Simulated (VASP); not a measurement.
# LaBi (rocksalt type) (Fm-3m) in VASP: further runs

Runs on LaBi (rocksalt type). Level: PBEsol. Tasks: single point.

Everything below comes from runs of VASP 6.6.1. Logs are shortened: lines on timing, memory, paths and dates and some standing lists are left out, and cuts for length are marked.

**1. The cell of the first run**

Symmetry: Fm-3m, No. 225, cubic system. Conventional cell: a = 5.945 Å, b = 5.945 Å, c = 5.945 Å, α = 90.00°, β = 90.00°, γ = 90.00°. Within 3.9 Å of La (site symmetry m-3m) lie 6 Bi at 2.97 Å. Within 3.9 Å of Bi (site symmetry m-3m) lie 6 La at 2.97 Å.

**2. Single point, PBEsol (26.27 Å³/atom)**

INCAR reads:

```
SYSTEM = LaBi
ALGO = Normal ; EDIFF = 1E-6
ENCUT = 520 ; GGA = PS
ISIF = 2 ; ISMEAR = -1
LASPH = .TRUE. ; LCHARG = .FALSE.
LREAL = .FALSE. ; LWAVE = .FALSE.
NBANDS = 20 ; NELM = 100
PREC = Accurate ; SIGMA = 0.08
```

KPOINTS reads:

```
k-points
0
G
  12 12 12
  0 0 0
```

POSCAR reads:

```
LaBi
1.0
    0.0000000000      2.9725840430      2.9725840430
    2.9725840430      0.0000000000      2.9725840430
    2.9725840430      2.9725840430      0.0000000000
La Bi
1 1
Direct
    0.0000000000      0.0000000000      0.0000000000
    0.5000000000      0.5000000000      0.5000000000
```

Potentials or basis: VASP PAW PBE potentials, release 64 (La, Bi_d).

Started as:

```sh
> cat potpaw_PBE.64/La/POTCAR potpaw_PBE.64/Bi_d/POTCAR > POTCAR
> mpirun -np 1 vasp_std > vasp.out
```

OUTCAR:

```text
SYSTEM = LaBi
   EDIFF = 1E-6
   ENCUT = 520
   GGA = PS
   ISIF = 2
   ISMEAR = -1
   LASPH = .TRUE.
   LREAL = .FALSE.
   NELM = 100
   PREC = Accurate

 ion  position               nearest neighbor table
   1  0.000  0.000  0.000-   2 2.97   2 2.97   2 2.97   2 2.97   2 2.97   2 2.97
   2  0.500  0.500  0.500-   1 2.97   1 2.97   1 2.97   1 2.97   1 2.97   1 2.97

  LATTYP: Found a face centered cubic cell.
 ALAT       =     5.9451680860

  Lattice vectors:

 A1 = (   0.0000000000,   2.9725840430,   2.9725840430)
 A2 = (   2.9725840430,   0.0000000000,   2.9725840430)
 A3 = (   2.9725840430,   2.9725840430,   0.0000000000)

Analysis of symmetry for initial positions (statically):
=====================================================================
 Subroutine PRICEL returns:
 Original cell was already a primitive cell.

 Routine SETGRP: Setting up the symmetry group for a
 face centered cubic supercell.

 Subroutine GETGRP returns: Found 48 space group operations
 (whereof 48 operations were pure point group operations)
 out of a pool of 48 trial point group operations.

The static configuration has the point symmetry O_h .

Analysis of symmetry for dynamics (positions and initial velocities):
=====================================================================
 Subroutine PRICEL returns:
 Original cell was already a primitive cell.

 Routine SETGRP: Setting up the symmetry group for a
 face centered cubic supercell.

 Subroutine GETGRP returns: Found 48 space group operations
 (whereof 48 operations were pure point group operations)
 out of a pool of 48 trial point group operations.

The dynamic configuration has the point symmetry O_h .

 Subroutine INISYM returns: Found 48 space group operations
 (whereof 48 operations are pure point group operations),
 and found     1 'primitive' translations

----------------------------------------------------------------------------------------

                                     Primitive cell

  volume of cell :      52.5330

  direct lattice vectors                    reciprocal lattice vectors
     0.000000000  2.972584043  2.972584043    -0.168203823  0.168203823  0.168203823
     2.972584043  0.000000000  2.972584043     0.168203823 -0.168203823  0.168203823
     2.972584043  2.972584043  0.000000000     0.168203823  0.168203823 -0.168203823

  length of vectors
     4.203868669  4.203868669  4.203868669     0.291337567  0.291337567  0.291337567

  position of ions in fractional coordinates (direct lattice)
     0.000000000  0.000000000  0.000000000
     0.500000000  0.500000000  0.500000000

  ion indices of the primitive-cell ions
   primitive index   ion index
                 1           1
                 2           2

----------------------------------------------------------------------------------------

 KPOINTS: k-points

Automatic generation of k-mesh.
 Grid dimensions read from file:
 generate k-points for:   12   12   12

 Generating k-lattice:

  Cartesian coordinates                     Fractional coordinates (reciprocal lattice)
    -0.014016985  0.014016985  0.014016985     0.083333333  0.000000000  0.000000000
     0.014016985 -0.014016985  0.014016985     0.000000000  0.083333333  0.000000000
     0.014016985  0.014016985 -0.014016985     0.000000000  0.000000000  0.083333333

  Length of vectors
     0.024278131  0.024278131  0.024278131

  Shift w.r.t. Gamma in fractional coordinates (k-lattice)
     0.000000000  0.000000000  0.000000000

 Subroutine IBZKPT returns following result:
 ===========================================

 Found     72 irreducible k-points:

 Following reciprocal coordinates:
            Coordinates               Weight
  0.000000  0.000000  0.000000      1.000000
  0.083333  0.000000  0.000000      8.000000
  0.166667  0.000000  0.000000      8.000000
  0.250000  0.000000  0.000000      8.000000
  0.333333  0.000000  0.000000      8.000000
  0.416667  0.000000  0.000000      8.000000
[... 16 lines left out ...]
  0.500000  0.166667  0.000000     24.000000
 -0.416667  0.166667  0.000000     24.000000
 [... further k-points ...]
   k-points           NKPTS =     72   k-points in BZ     NKDIM =     72   number of bands    NBANDS=     20
   number of dos      NEDOS =    301   number of ions     NIONS =      2
   total plane-waves  NPLWV =  32768
   dimension x,y,z NGX =    32 NGY =   32 NGZ =   32
   dimension x,y,z NGXF=    64 NGYF=   64 NGZF=   64
   ions per type =               1   1
   NGX,Y,Z   is equivalent  to a cutoff of  12.65, 12.65, 12.65 a.u.
   NGXF,Y,Z  is equivalent  to a cutoff of  25.31, 25.31, 25.31 a.u.
 SYSTEM =  LaBi
   PREC   = accura    normal or accurate (medium, high low for compatibility)
   ISTART =      0    job   : 0-new  1-cont  2-samecut
   ICHARG =      2    charge: 1-file 2-atom 10-const
   ISPIN  =      1    spin polarized calculation?
   LNONCOLLINEAR =      F non collinear calculations
   LSORBIT =      F    spin-orbit coupling
   LASPH  =      T    aspherical Exc in radial PAW
   ENCUT  =  520.0 eV  38.22 Ry    6.18 a.u.   7.82  7.82  7.82*2*pi/ulx,y,z
   NELM   =    100;   NELMIN=  2; NELMDL= -5     # of ELM steps
   EDIFF  = 0.1E-05   stopping-criterion for ELM
   LREAL  =      F    real-space projection
[... 7 lines left out ...]
   TEBEG  =    0.0;   TEEND  =   0.0 temperature during run
   PSTRESS=    0.0 pullay stress
   NELECT =      26.0000    total number of electrons
   NUPDOWN=      -1.0000    fix difference up-down
   EMIN   =  10.00;   EMAX   =-10.00  energy-range for DOS
   EFERMI =   0.00;   METHOD = LEGACY
   ISMEAR =    -1;   SIGMA  =   0.08  broadening in eV -4-tet -1-fermi 0-gaus
   EFERMI_NEDOS =   21; number of points for ismear=-14 and -15
   IALGO  =     38    algorithm
   IMIX   =      4    mixing-type and parameters
     AMIX     =   0.40;   BMIX     =  1.00
     AMIX_MAG =   1.60;   BMIX_MAG =  1.00
  volume/ion in A,a.u.               =      26.27       177.26
  Fermi-wavevector in a.u.,A,eV,Ry     =   1.294956  2.447113 22.815773  1.676912
  Thomas-Fermi vector in A             =   2.426507
   LORBIT       =      0    0 simple, 1 ext, 2 COOP (PROOUT), +10 PAW based schemes
   GGA     = PS    functional components
   LHFCALC =     F    Hartree Fock is set to
   AEXX    =    0.0000 exact exchange contribution
   IVDW    =     0    specifies the selected vdW correction
   LEPSILON=     F    determine dielectric tensor
   LRPA    =     F    only Hartree local field effects (RPA)
 non-spin polarized calculation
  energy-cutoff  :      520.00
  volume of cell :       52.53
 maximum number of plane-waves:      1429
   NGX = 15   NGY = 15   NGZ = 15

 number of electron      26.0000007 magnetization

 Free energy of the ion-electron system (eV)
  ---------------------------------------------------
  ext. energy  EPLUGINS =         0.00000000
  ---------------------------------------------------
  free energy    TOTEN  =       -10.54083562 eV

  energy without entropy =      -10.53173049  energy(sigma->0) =      -10.53628305

 E-fermi :  10.2111     XC(G=0): -11.1177

 val. band max:       10.1907437929   @ k =   0.4167   0.4167   0.0000
 cond. band min:      10.2179501613   @ k =   0.0833   0.0000   0.0000
 fundamental gap:      0.0272063684
 Fermi energy:        10.2111490888

 k-point     1 :       0.0000    0.0000    0.0000
  band No.  band energies     occupation
      1     -21.7450      2.00000
      2     -11.9609      2.00000
      3     -11.9609      2.00000
      4     -11.8481      2.00000
      5     -11.8481      2.00000
      6     -11.8481      2.00000
[... 12 lines left out ...]
     19      12.7289      0.00000
     20      13.5013      0.00000

 k-point     2 :       0.0833    0.0000    0.0000
  band No.  band energies     occupation
      1     -21.7394      2.00000
      2     -11.9656      2.00000
      3     -11.9656      2.00000
      4     -11.8483      2.00000
      5     -11.8468      2.00000
      6     -11.8468      2.00000
[... 12 lines left out ...]
     19      12.9249      0.00000
     20      13.5076      0.00000

 k-point     3 :       0.1667    0.0000    0.0000
  band No.  band energies     occupation
      1     -21.7241      2.00000
      2     -11.9786      2.00000
      3     -11.9786      2.00000
      4     -11.8490      2.00000
      5     -11.8429      2.00000
      6     -11.8429      2.00000
[... 12 lines left out ...]
     19      13.1673      0.00000
     20      13.5089      0.00000

 k-point     4 :       0.2500    0.0000    0.0000
  band No.  band energies     occupation
      1     -21.7030      2.00000
      2     -11.9968      2.00000
      3     -11.9968      2.00000
      4     -11.8503      2.00000
      5     -11.8371      2.00000
      6     -11.8371      2.00000
[... 12 lines left out ...]
     19      13.2844      0.00000
     20      13.5161      0.00000

 k-point     5 :       0.3333    0.0000    0.0000
  band No.  band energies     occupation
      1     -21.6818      2.00000
      2     -12.0151      2.00000
      3     -12.0151      2.00000
      4     -11.8519      2.00000
      5     -11.8308      2.00000
      6     -11.8308      2.00000
[... 12 lines left out ...]
     19      13.3806      0.00000
     20      13.5230      0.00000
[... 353 lines left out ...]
      6     -11.8281      2.00000
[... 12 lines left out ...]
     19      13.3274      0.00000
     20      13.5416      0.00000

 k-point    22 :       0.4167    0.1667    0.0000
  band No.  band energies     occupation
      1     -21.6709      2.00000
      2     -12.0020      2.00000
      3     -11.9922      2.00000
      4     -11.8511      2.00000
      5     -11.8289      2.00000
      6     -11.8229      2.00000
[... 12 lines left out ...]
     19      13.4047      0.00000
     20      13.5161      0.00000

 k-point    23 :       0.5000    0.1667    0.0000
  band No.  band energies     occupation
      1     -21.6604      2.00000
      2     -12.0110      2.00000
      3     -11.9972      2.00000
      4     -11.8490      2.00000
      5     -11.8274      2.00000
      6     -11.8206      2.00000
[... 12 lines left out ...]
     19      13.4413      0.00000
     20      13.4921      0.00000

 k-point    24 :      -0.4167    0.1667    0.0000
  band No.  band energies     occupation
      1     -21.6585      2.00000
      2     -12.0249      2.00000
      3     -11.9907      2.00000
      4     -11.8471      2.00000
      5     -11.8273      2.00000
      6     -11.8219      2.00000
[... 12 lines left out ...]
     19      13.4459      0.00000
     20      13.4748      0.00000

 [... further k-points ...]

------------------------ aborting loop because EDIFF is reached ----------------------------------------

  FORCE on cell =-STRESS in cart. coord.  units (eV):
  Direction    XX          YY          ZZ          XY          YZ          ZX
  --------------------------------------------------------------------------------------
  -------------------------------------------------------------------------------------
  Total        9.3983890      9.3983890      9.3983890      0.0000000      0.0000000     -0.0000000
  in kB      286.6365557    286.6365557    286.6365557      0.0000000      0.0000000     -0.0000000
  external PRESSURE =     286.6365557 kB  Pullay stress =       0.0000000 kB

 VOLUME and BASIS-vectors are now :
 -----------------------------------------------------------------------------
  energy-cutoff  :      520.00
  volume of cell :       52.53
      direct lattice vectors                 reciprocal lattice vectors
     0.000000000  2.972584043  2.972584043    -0.168203823  0.168203823  0.168203823
     2.972584043  0.000000000  2.972584043     0.168203823 -0.168203823  0.168203823
     2.972584043  2.972584043  0.000000000     0.168203823  0.168203823 -0.168203823

 POSITION                                       TOTAL-FORCE (eV/Angst)
 -----------------------------------------------------------------------------------
      0.00000      0.00000      0.00000        -0.000000     -0.000000     -0.000000
      2.97258      2.97258      2.97258         0.000000      0.000000      0.000000
 -----------------------------------------------------------------------------------
    total drift:                                0.000000     -0.000000      0.000000

  FREE ENERGIE OF THE ION-ELECTRON SYSTEM (eV)
  ---------------------------------------------------
  free  energy   TOTEN  =       -10.5408356167 eV

  energy  without entropy=      -10.5317304905  energy(sigma->0) =      -10.53628305
```

Run time: 32 s. Hardware: 1 thread of Intel Xeon 6975P-C (Granite Rapids), shared host; peak memory 0.24 GiB.

What came out:

- Free energy: -10.5408 eV
- Pressure: 28.7 GPa
- Band gap on the k mesh: zero (bands 13 and 14 overlap by 0.69 eV)

Levels at points of the mesh, in eV from the Fermi level:
```csv
k point,band 10,band 11,band 12,band 13,band 14,band 15,band 16,band 17
"(0.00, 0.00, 0.00)",-11.40,0.42,0.42,0.42,1.09,1.09,1.09,2.29
"(0.50, 0.00, 0.00)",-8.99,-4.26,-2.37,-2.37,2.22,2.77,2.77,3.18
"(0.50, 0.50, 0.00)",-10.98,-1.25,-1.00,0.07,0.07,2.80,2.90,2.98
```

Caveat: the cell stands under pressure; the PAW data sets were made with another functional, which shifts forces and pressure a little; spin-orbit coupling is left out, which moves the levels of the heavy elements.

(Continued in part 2 of 2.)

The gap in the log of VASP goes by the Fermi energy; the results here count the filled bands.